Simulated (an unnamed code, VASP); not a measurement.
# Co (vacuum gap of 5.0 A between two Co(111) faces): VASP beside the unnamed code, part 2 of 2

Wanted: the spread between two codes on one cell, functional and k mesh. The cell is taken from a series of runs on this material, whose earlier steps may have relaxed, scaled, displaced or heated it; both programs get it as it stands.

VASP 6.6.1 and the unnamed code.

So far: Set-up; the unnamed code: single point, PBEsol.

### Step 3. VASP: single point, PBEsol

Level of this step: PBEsol, spin-polarised from a ferromagnetic start; plane waves and PAW (Co) (VASP).

The same cell, functional, mesh and smearing now go to VASP, with its own data sets.

Lines of VASP's logs that name or quote its potential files are left out.

The input, INCAR:

```
SYSTEM = Co
PREC = Accurate
ENCUT = 520
EDIFF = 1E-06
NELM = 200
ISMEAR = -1
SIGMA = 0.1
LREAL = .FALSE.
ALGO = Normal
GGA = PS
NBANDS = 84
ISPIN = 2
MAGMOM = 1.68 1.68 1.69 1.68 1.71 1.79 1.79 1.71 1.68 1.69 1.68 1.68
LASPH = .TRUE.
LMAXMIX = 4
LORBIT = 11
LWAVE = .FALSE.
LCHARG = .FALSE.
ISIF = 2
GGA_COMPAT = .FALSE.
KPAR = 2
```

The input, POSCAR:

```
Co
1.0
    2.4890158698      0.0000000000      0.0000000000
    1.2445079349      2.1555509736      0.0000000000
    0.0000000000      0.0000000000     27.3550024230
Co
12
Direct
    0.0000000007      0.0000000007      0.0000000000
    0.3333333340      0.3333333340      0.0742925523
    0.6666666673      0.6666666673      0.1485851046
    0.0000000007      0.0000000007      0.2228776568
    0.3333333340      0.3333333340      0.2971702091
    0.6666666673      0.6666666673      0.3714627614
    0.0000000007      0.0000000007      0.5542446863
    0.3333333340      0.3333333340      0.6285372386
    0.6666666673      0.6666666673      0.7028297909
    0.0000000007      0.0000000007      0.7771223432
    0.3333333340      0.3333333340      0.8514148954
    0.6666666673      0.6666666673      0.9257074477
```

The input, KPOINTS:

```
Automatic mesh
0
Gamma
11 11 1
0 0 0
```

The projector-augmented-wave data sets are Co (PBE family, release 64).

Launch:

```sh
$ mpirun -np 2 vasp_std
```

Numbers of over 12 decimals in the logs are rounded to 6 here.

The program printed:

```text
[banner, memory and clock lines left out]
running    2 mpi-ranks, on    1 nodes
 distrk:  each k-point on    1 cores,    2 groups
 distr:  one band on    1 cores,    1 groups

 POSCAR found type information on POSCAR Co
 POSCAR found :  1 types and      12 ions
|                                                                             |
|               ----> ADVICE to this user running VASP <----                  |
|                                                                             |
|     You enforced a specific xc type in the INCAR file but a different       |
|     [... a line on the potential file left out ...]
|     I HOPE YOU KNOW WHAT YOU ARE DOING!                                     |
|                                                                             |

 LDA part: xc-table for (Slater+PW92), standard interpolation
 POSCAR, INCAR and KPOINTS ok, starting setup
 FFT: planning ... GRIDC
 FFT: planning ... GRID_SOFT
 FFT: planning ... GRID
 WAVECAR not read
 entering main loop
       N       E                     dE             d eps       ncg     rms          rms(c)
DAV:   1     0.887678863623E+03    0.88768E+03   -0.43647E+04  5376   0.169E+03
DAV:   2    -0.655830705299E+01   -0.89424E+03   -0.83320E+03  5376   0.356E+02
DAV:   3    -0.102691794501E+03   -0.96133E+02   -0.78632E+02  5436   0.150E+02
DAV:   4    -0.106092513517E+03   -0.34007E+01   -0.33606E+01  5972   0.330E+01
DAV:   5    -0.106178451039E+03   -0.85938E-01   -0.85899E-01  8064   0.355E+00    0.380E+01
DAV:   6    -0.209073884625E+03   -0.10290E+03   -0.23061E+02  7756   0.223E+02    0.102E+02
DAV:   7    -0.138655131244E+03    0.70419E+02   -0.20283E+02  7868   0.108E+02    0.753E+01
DAV:   8    -0.125329183757E+03    0.13326E+02   -0.88063E+01  6608   0.102E+02    0.721E+01
DAV:   9    -0.125481378942E+03   -0.15220E+00   -0.14486E+02  7604   0.870E+01    0.578E+01
DAV:  10    -0.108947572381E+03    0.16534E+02   -0.58118E+01  6396   0.121E+02    0.538E+01
DAV:  11    -0.937286912753E+02    0.15219E+02   -0.26806E+01  7220   0.792E+01    0.415E+01
DAV:  12    -0.867410768307E+02    0.69876E+01   -0.22113E+01  6232   0.490E+01    0.201E+01
DAV:  13    -0.901421907743E+02   -0.34011E+01   -0.95740E+00  6396   0.373E+01    0.272E+01
DAV:  14    -0.883098790611E+02    0.18323E+01   -0.61390E+00  6108   0.355E+01    0.168E+01
[...]
DAV:  40    -0.909337938127E+02   -0.32762E-04   -0.48192E-05  6264   0.637E-02    0.102E-01
DAV:  41    -0.909337989947E+02   -0.51820E-05   -0.30309E-05  6020   0.520E-02    0.772E-02
DAV:  42    -0.909338136853E+02   -0.14691E-04   -0.14373E-05  5328   0.399E-02    0.615E-02
DAV:  43    -0.909338257751E+02   -0.12090E-04   -0.68888E-06  5180   0.327E-02    0.579E-02
DAV:  44    -0.909338342274E+02   -0.84524E-05   -0.83130E-06  4820   0.326E-02    0.543E-02
DAV:  45    -0.909338251190E+02    0.91085E-05   -0.14531E-05  4856   0.278E-02    0.342E-02
DAV:  46    -0.909338204955E+02    0.46234E-05   -0.10009E-05  4688   0.239E-02    0.150E-02
DAV:  47    -0.909338198701E+02    0.62541E-06   -0.31435E-06  3208   0.110E-02
   1 F= -.90933820E+02 E0= -.90701187E+02  d E =-.465265E+00  mag=    19.6421
```

Hardware: 2 MPI ranks of Intel Xeon Platinum 8259CL at 2.50GHz (Skylake/Cascade Lake), shared host.

OUTCAR, selected parts (step 3):

```text
ion  position               nearest neighbor table
   1  0.000  0.000  0.000-  12 2.49  12 2.49   2 2.49   2 2.49   2 2.49  12 2.49
   2  0.333  0.333  0.074-   3 2.49   1 2.49   1 2.49   3 2.49   1 2.49   3 2.49
   3  0.667  0.667  0.149-   4 2.49   4 2.49   4 2.49   2 2.49   2 2.49   2 2.49
   4  0.000  0.000  0.223-   3 2.49   3 2.49   3 2.49   5 2.49   5 2.49   5 2.49
   5  0.333  0.333  0.297-   6 2.49   4 2.49   6 2.49   4 2.49   6 2.49   4 2.49
   6  0.667  0.667  0.371-   5 2.49   5 2.49   5 2.49
   7  0.000  0.000  0.554-   8 2.49   8 2.49   8 2.49
   8  0.333  0.333  0.629-   9 2.49   7 2.49   9 2.49   7 2.49   9 2.49   7 2.49
   9  0.667  0.667  0.703-  10 2.49   8 2.49  10 2.49   8 2.49   8 2.49  10 2.49
  10  0.000  0.000  0.777-  11 2.49  11 2.49  11 2.49   9 2.49   9 2.49   9 2.49
  11  0.333  0.333  0.851-  10 2.49  10 2.49  10 2.49  12 2.49  12 2.49  12 2.49
  12  0.667  0.667  0.926-   1 2.49  11 2.49   1 2.49  11 2.49  11 2.49   1 2.49

  LATTYP: Found a hexagonal cell.
 ALAT       =     2.4890158697
 C/A-ratio  =    10.9902884733

 Subroutine GETGRP returns: Found 12 space group operations
 (whereof  6 operations were pure point group operations)

The static configuration has the point symmetry C_3v.
 The point group associated with its full space group is D_3d.

 Found     16 irreducible k-points:

   k-points           NKPTS =     16   k-points in BZ     NKDIM =     16   number of bands    NBANDS=     84

   dimension x,y,z NGX =    20 NGY =   20 NGZ =  210
   dimension x,y,z NGXF=    40 NGYF=   40 NGZF=  420

   ENCUT  =  520.0 eV  38.22 Ry    6.18 a.u.   4.63  4.63 50.86*2*pi/ulx,y,z

   NELECT =     108.0000    total number of electrons

 k-points in reciprocal lattice and weights: Automatic mesh
   0.00000000  0.00000000  0.00000000       0.008
   0.09090909  0.00000000  0.00000000       0.050
   0.18181818  0.00000000  0.00000000       0.050
   0.27272727  0.00000000  0.00000000       0.050
   0.36363636  0.00000000  0.00000000       0.050
   0.45454545  0.00000000  0.00000000       0.050
   0.18181818  0.09090909  0.00000000       0.050
   0.27272727  0.09090909  0.00000000       0.099
   0.36363636  0.09090909  0.00000000       0.099
[...]
-0.45454545  0.27272727  0.00000000       0.050
  -0.36363636  0.27272727  0.00000000       0.050

 average (electrostatic) potential at core
       1 -79.8336       2 -79.8335       3 -79.8349       4 -79.8285       5 -79.8623
       6 -79.7326       7 -79.7326       8 -79.8623       9 -79.8285      10 -79.8349
      11 -79.8335      12 -79.8336

 E-fermi :   8.5035

 spin component 1
 k-point     1 :       0.0000    0.0000    0.0000
  band No.  band energies     occupation
    ...
     68       7.6745      0.99975
     69       7.6745      0.99975
     70       7.7453      0.99949
     71       7.7453      0.99949
     72       8.1709      0.96533
     73       8.7413      0.08487
     74      14.5294      0.00000
     75      14.9504      0.00000
     76      16.6395      0.00000
     77      17.1757      0.00000
    ...

 k-point     2 :       0.0909    0.0000    0.0000
  band No.  band energies     occupation
    ...
     66       7.5777      0.99990
     67       7.6854      0.99972
     68       7.7568      0.99943
     69       7.8282      0.99883
     70       8.3176      0.86524
     71       8.6220      0.23420
     72       9.3591      0.00019
     73       9.5514      0.00003
     74      14.6929      0.00000
     75      15.0263      0.00000
    ...

 k-point     3 :       0.1818    0.0000    0.0000
  band No.  band energies     occupation
    ...
     64       7.5998      0.99988
     65       7.7029      0.99967
     66       7.7112      0.99964
     67       7.7851      0.99924
     68       8.1098      0.98087
     69       8.6297      0.22064
     70       9.3787      0.00016
     71       9.8717      0.00000
     72      10.9606      0.00000
     73      11.0186      0.00000
    ...

 k-point     4 :       0.2727    0.0000    0.0000
  band No.  band energies     occupation
    ...
     63       7.6283      0.99984
     64       7.6385      0.99983
     65       7.7440      0.99950
     66       7.8214      0.99891
     67       8.2115      0.94886
     68       8.8321      0.03606
     69       9.5712      0.00002
     70      10.5289      0.00000
     71      11.2506      0.00000
     72      12.5713      0.00000
    ...

 k-point     5 :       0.3636    0.0000    0.0000
  band No.  band energies     occupation
    ...
     62       7.8068      0.99906
     63       7.8297      0.99882
     64       7.8620      0.99837
     65       7.8777      0.99809
     66       8.2001      0.95412
     67       8.9353      0.01315
     68       9.7572      0.00000
     69      10.6756      0.00000
     70      11.7044      0.00000
     71      12.6711      0.00000
    ...

 k-point     6 :       0.4545    0.0000    0.0000
  band No.  band energies     occupation
    ...
     57       7.9043      0.99751
     58       7.9379      0.99652
     59       7.9582      0.99574
     60       7.9825      0.99457
     61       8.1226      0.97833
     62       8.6211      0.23590
     63       9.0968      0.00265
     64       9.4773      0.00006
     65       9.7318      0.00000
     66       9.8761      0.00000
    ...

  Total      -10.5001882    -10.5001882     -9.1108907      0.0000000      0.0000000      0.0000000
  in kB     -114.6264773   -114.6264773    -99.4600555      0.0000000      0.0000000      0.0000000
  external PRESSURE =    -109.5710034 kB  Pullay stress =       0.0000000 kB

  energy-cutoff  :      520.00
  volume of cell :      146.77
      direct lattice vectors                 reciprocal lattice vectors
     2.489015870  0.000000000  0.000000000     0.401765217 -0.231959256  0.000000000
     1.244507935  2.155550974  0.000000000     0.000000000  0.463918512  0.000000000
     0.000000000  0.000000000 27.355002423     0.000000000  0.000000000  0.036556385

 POSITION                                       TOTAL-FORCE (eV/Angst)
 -----------------------------------------------------------------------------------
      0.00000      0.00000      0.00000         0.000000      0.000000      0.015311
      1.24451      0.71852      2.03227         0.000000      0.000000     -0.021785
      2.48902      1.43703      4.06455         0.000000      0.000000      0.035043
      0.00000      0.00000      6.09682         0.000000      0.000000     -0.100021
      1.24451      0.71852      8.12909         0.000000      0.000000      0.395909
      2.48902      1.43703     10.16136        -0.000000     -0.000000     -0.616129
      0.00000      0.00000     15.16136         0.000000      0.000000      0.616129
      1.24451      0.71852     17.19364        -0.000000     -0.000000     -0.395909
      2.48902      1.43703     19.22591        -0.000000     -0.000000      0.100021
      0.00000      0.00000     21.25818        -0.000000     -0.000000     -0.035043
      1.24451      0.71852     23.29046        -0.000000     -0.000000      0.021785
      2.48902      1.43703     25.32273        -0.000000     -0.000000     -0.015311
 -----------------------------------------------------------------------------------
    total drift:                                0.000000      0.000000     -0.000130

  FREE ENERGIE OF THE ION-ELECTRON SYSTEM (eV)
  ---------------------------------------------------
  free  energy   TOTEN  =       -90.9338198701 eV

  energy  without entropy=      -90.4685547320  energy(sigma->0) =      -90.70118730

 total charge
# of ion       s       p       d       tot
------------------------------------------
    1        0.488   0.522   7.250   8.260
    2        0.488   0.522   7.250   8.260
    3        0.487   0.522   7.250   8.260
    4        0.488   0.521   7.252   8.262
    5        0.484   0.519   7.253   8.256
    6        0.478   0.403   7.218   8.099
    7        0.478   0.403   7.218   8.099
    8        0.484   0.519   7.253   8.256
    9        0.488   0.521   7.252   8.262
   10        0.487   0.522   7.250   8.260
   11        0.488   0.522   7.250   8.260
   12        0.488   0.522   7.250   8.260
--------------------------------------------------
tot          5.827   6.020  86.947  98.793

 magnetization (x)
# of ion       s       p       d       tot
------------------------------------------
    1       -0.013  -0.044   1.685   1.628
    2       -0.013  -0.044   1.686   1.629
    3       -0.014  -0.044   1.689   1.632
    4       -0.013  -0.044   1.677   1.620
    5       -0.015  -0.049   1.718   1.654
    6       -0.010  -0.039   1.791   1.742
    7       -0.010  -0.039   1.791   1.742
    8       -0.015  -0.049   1.718   1.654
    9       -0.013  -0.044   1.677   1.620
   10       -0.014  -0.044   1.689   1.632
   11       -0.013  -0.044   1.686   1.629
   12       -0.013  -0.044   1.685   1.628
--------------------------------------------------
tot         -0.153  -0.527  20.492  19.812

[... 6 further parts left out ...]
```

The run ends at a pressure of -10.96 GPa, with forces up to 0.62 eV/Å.

### Step 4. Differences

Known differences besides the potentials themselves: VASP starts from the moments at which the unnamed code ended; the data sets hold 204 valence electrons in the unnamed code (on its default PAW (the set named soft_2) files) and 108 in VASP; the cutoff is 420 eV in the unnamed code and 520 eV in VASP; the unnamed code makes its cores anew for this functional, VASP keeps those of its PBE data sets; site moments are counted in spheres of each program's own size. Total energies have different zeros and are not compared.

The two programs side by side:

| quantity | unnamed code | VASP | difference |
| --- | --- | --- | --- |
| total moment (μB) | 19.73 | 19.64 | +0.09 |
| moment on Co7 (μB) | 1.79 | 1.74 | +0.05 |
| moment on Co6 (μB) | 1.79 | 1.74 | +0.05 |
| moment on Co8 (μB) | 1.71 | 1.65 | +0.06 |
| moment on Co5 (μB) | 1.71 | 1.65 | +0.06 |
| moment on Co3 (μB) | 1.69 | 1.63 | +0.06 |
| moment on Co10 (μB) | 1.69 | 1.63 | +0.06 |
| moment on Co11 (μB) | 1.68 | 1.63 | +0.05 |
| moment on Co2 (μB) | 1.68 | 1.63 | +0.05 |

### Step 5. Outcome

```json
{"difference in total moment (single point, PBEsol)": "0.086 μB"}
```

The difference in total moment is 0.086 μB (single point, PBEsol). The data sets hold unlike numbers of valence electrons (204 in the unnamed code and 108 in VASP), so part of the differences may come from the potentials. Such differences can come from data sets, numerical settings and the points named under the comparisons, not from the functional's error against experiment.

[Lines on the potential files, build, host, timing and source positions are cut from VASP's logs without a mark.]

[Logs are printed without paths, hosts, clocks, repeated set-up lines and the standing remarks that a program may print on its own settings, such as how far it seeks lower states.]

[Hosts, paths, dates, database ids (printed as entryN), source tags and the programs' standing remarks are cut or masked in the printed files.]

[VASP runs that did not converge can be left out without a line of their own.]
